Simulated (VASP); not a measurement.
VASP runs on ReS (a trial cell in the rocksalt structure, space group Fm-3m) share one base input (PBE GGA, plane waves, VASP's PBE PAW potentials (set 64)) and change the settings named in each case.

### KPOINTS
```
Automatic mesh
0
Gamma
8 8 8
0 0 0
```

INCAR:
```
SYSTEM  =  ReS
NELM  =  100   # most electronic steps
ISIF  =  2
SIGMA  =  0.05
GGA  =  PE   # PBE
LCHARG  =  .False.
ENCUT  =  400   # plane-wave cut-off (eV)
ALGO  =  Normal   # blocked Davidson
LMAXMIX  =  6   # l cut-off of mixed one-centre charges
ISMEAR  =  0
LREAL  =  .False.   # projection in real space or not
LWAVE  =  .False.
LASPH  =  .True.
PREC  =  Accurate
EDIFF  =  1E-6
```

**POSCAR**
```
ReS
4.9823120
  0.0000000000   0.5000000000   0.5000000000
  0.5000000000   0.0000000000   0.5000000000
  0.5000000000   0.5000000000   0.0000000000
S Re
1 1
Cartesian
  0.0000000000   0.0000000000   0.0000000000
  0.5000000000   0.5000000000   0.5000000000
```

POTCAR, in this order: S Re (PBE.64 set). Program: vasp_std.

```
change          E(σ→0) (eV/atom)
--------------  ----------------
base run                 -7.2379
NELECT = 12.5                ___
NELECT = 12.9            -7.6698
NELECT = 12.98           -7.3245
NELECT = 13.02           -7.1514
NELECT = 13.1            -6.8043
NELECT = 13.5                ___
```

Task: Complete the blanks.

Result: 
- NELECT = 13.5, E(σ→0) (eV/atom): -5.0476
- NELECT = 12.5, E(σ→0) (eV/atom): -9.3679

Charged cells carry a uniform compensating background. Their energies depend on where the code sets the zero of the potential, so the fall in energy as electrons are removed doesn't mean that the charged crystal is more stable. Unless said otherwise, spin-orbit coupling is left out, though it shifts the bands of the heavy elements here.

Left out are runs that ran out of time, are held back, or changed the cell or the kind of run, fixed moments of cells without a moment, rows past the twelfth, gaps on odd meshes, pressures of charged cells and columns that move by less than the noise.

The structure was generated: ReS was put into the rocksalt type (Fm-3m), which need not be its known phase. The cell was not relaxed at this level. The electron count is odd and the run is not spin-polarised, which forces a metal.
